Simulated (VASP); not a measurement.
All values below come from PBE GGA, VASP's PBE PAW potentials (set 64) (plane waves; VASP).

VASP ran on this input.

**KPOINTS**
```
Regular mesh
0
gamma
 9 9 9
```

**POSCAR**
```
Ge
1
   -0.0000000000     2.6869281948     2.6869281948
    2.6869281948    -0.0000000000     2.6869281948
    2.6869281948     2.6869281948    -0.0000000000
Ge
2
Direct
  0.0000000000   1.0000000000   1.0000000000
  0.2500000000   0.2500000000   0.2500000000
```

INCAR:
```
SYSTEM = Ge
PREC = Accurate
ENCUT = 500
EDIFF = 1E-6
NELM = 100
ALGO = Normal
LREAL = .FALSE.
LASPH = .TRUE.
ISMEAR = 0
SIGMA = 0.05
GGA = PE
LMAXMIX = 4
LWAVE = .FALSE.
LCHARG = .FALSE.
IBRION = 2
ISIF = 3
NSW = 40
EDIFFG = -0.02
PSTRESS = 300
```

POTCAR, in this order: Ge_d (PBE.64 set). Program: vasp_std.

Output of the run:

**OSZICAR**
```
       N       E                     dE             d eps       ncg     rms          rms(c)
DAV:   1     0.156286229929E+03    0.15629E+03   -0.14843E+04  1308   0.435E+03
DAV:   2     0.102515127793E+02   -0.14603E+03   -0.14264E+03  1268   0.534E+02
DAV:   3    -0.817348261877E+01   -0.18425E+02   -0.18263E+02  1342   0.140E+02
DAV:   4    -0.870375490941E+01   -0.53027E+00   -0.52952E+00  1412   0.277E+01
DAV:   5    -0.871253626562E+01   -0.87814E-02   -0.87805E-02  1398   0.369E+00    0.396E+00
DAV:   6    -0.861920464181E+01    0.93332E-01   -0.35474E-02  1460   0.137E+00    0.236E+00
DAV:   7    -0.856481796296E+01    0.54387E-01   -0.87810E-02  1392   0.247E+00    0.173E-01
DAV:   8    -0.856641234104E+01   -0.15944E-02   -0.57144E-03  1402   0.804E-01    0.618E-02
DAV:   9    -0.856660372978E+01   -0.19139E-03   -0.29721E-04  1398   0.142E-01    0.148E-02
DAV:  10    -0.856660701949E+01   -0.32897E-05   -0.18220E-05  1624   0.687E-02    0.104E-02
DAV:  11    -0.856660755202E+01   -0.53253E-06   -0.30884E-06  1088   0.184E-02
   1 F= -.13020553E+01 E0= -.13020553E+01  d E =-.130206E+01
       N       E                     dE             d eps       ncg     rms          rms(c)
DAV:   1    -0.170506646282E+02   -0.84841E+01   -0.10620E+02  1654   0.191E+02    0.201E+01
DAV:   2    -0.945860357375E+01    0.75921E+01   -0.12859E+01  1634   0.120E+02    0.903E+00
DAV:   3    -0.739514968756E+01    0.20635E+01   -0.20384E+00  1676   0.311E+01    0.312E+00
DAV:   4    -0.718465844713E+01    0.21049E+00   -0.24675E-01  1446   0.755E+00    0.105E+00
DAV:   5    -0.718446910942E+01    0.18934E-03   -0.84735E-03  1928   0.180E+00    0.411E-01
DAV:   6    -0.718425044264E+01    0.21867E-03   -0.12061E-03  1588   0.569E-01    0.273E-02
DAV:   7    -0.718424986500E+01    0.57764E-06   -0.63966E-05  1630   0.111E-01    0.494E-03
DAV:   8    -0.718425096798E+01   -0.11030E-05   -0.29657E-06  1016   0.174E-02    0.206E-03
DAV:   9    -0.718425084006E+01    0.12792E-06   -0.12753E-07   712   0.707E-03
   2 F= -.10864592E+01 E0= -.10863285E+01  d E =0.215596E+00
       N       E                     dE             d eps       ncg     rms          rms(c)
DAV:   1    -0.122531081434E+02   -0.50689E+01   -0.64046E+01  1640   0.220E+02    0.117E+01
DAV:   2    -0.929866914487E+01    0.29544E+01   -0.38248E+00  1618   0.419E+01    0.599E+00
DAV:   3    -0.829161259410E+01    0.10071E+01   -0.20093E+00  1658   0.279E+01    0.119E+00
DAV:   4    -0.824131617426E+01    0.50296E-01   -0.13022E-01  1670   0.701E+00    0.691E-01
DAV:   5    -0.822823416143E+01    0.13082E-01   -0.15274E-02  1612   0.228E+00    0.267E-01
DAV:   6    -0.822825561420E+01   -0.21453E-04   -0.46474E-04  1664   0.340E-01    0.310E-02
DAV:   7    -0.822821734997E+01    0.38264E-04   -0.19883E-04  1684   0.327E-01    0.380E-03
DAV:   8    -0.822821829767E+01   -0.94771E-06   -0.93897E-06  1432   0.408E-02
   3 F= -.13757038E+01 E0= -.13757027E+01  d E =-.736485E-01
```

OUTCAR:
```
------------------------ aborting loop because EDIFF is reached ----------------------------------------
  FORCE on cell =-STRESS in cart. coord.  units (eV):
  Direction    XX          YY          ZZ          XY          YZ          ZX
  --------------------------------------------------------------------------------------
  Total        6.8324137      6.8324137      6.8324137     -0.0000000      0.0000000      0.0000000
  in kB      299.1199984    299.1199984    299.1199984     -0.0000000      0.0000000      0.0000000
  external PRESSURE =      -0.8800016 kB  Pullay stress =     300.0000000 kB
  volume of cell :       36.60
      direct lattice vectors                 reciprocal lattice vectors
     0.000000000  2.635136387  2.635136387    -0.189743500  0.189743500  0.189743500
     2.635136387  0.000000000  2.635136387     0.189743500 -0.189743500  0.189743500
     2.635136387  2.635136387 -0.000000000     0.189743500  0.189743500 -0.189743500
 POSITION                                       TOTAL-FORCE (eV/Angst)
 -----------------------------------------------------------------------------------
      0.00000      0.00000      0.00000        -0.000000     -0.000000      0.000000
      1.31757      1.31757      1.31757         0.000000      0.000000     -0.000000
 -----------------------------------------------------------------------------------
    total drift:                                0.000000      0.000000      0.000000
  FREE ENERGIE OF THE ION-ELECTRON SYSTEM (eV)
  ---------------------------------------------------
  free  energy   TOTEN  =        -8.2282182977 eV

  energy  without entropy=       -8.2282160446  energy(sigma->0) =       -8.22821717
  enthalpy is  TOTEN    =        -1.3757038198 eV   P V=        6.8525144779

 reached required accuracy - stopping structural energy minimisation
```
(Selected blocks of OUTCAR.)

CONTCAR:
```
Ge
   1.00000000000000
     0.0000000000000000    2.6351363868920479    2.6351363868920479
     2.6351363868920479    0.0000000000000000    2.6351363868920479
     2.6351363868920479    2.6351363868920479   -0.0000000000000000
  Ge
     2
Direct
     0.0000000000000000    0.0000000000000000    0.0000000000000000
     0.2500000000000000    0.2500000000000000    0.2500000000000000
```

Energy and stress use the plane-wave basis of the starting cell.

The compound is Ge in the diamond structure. This run relaxes it under an external pressure of 30 GPa, where the diamond structure is no longer the stable phase: real germanium turns into the denser, metallic β-tin structure at a lower pressure. Symmetry was kept, so distortions that lower it aren't found.
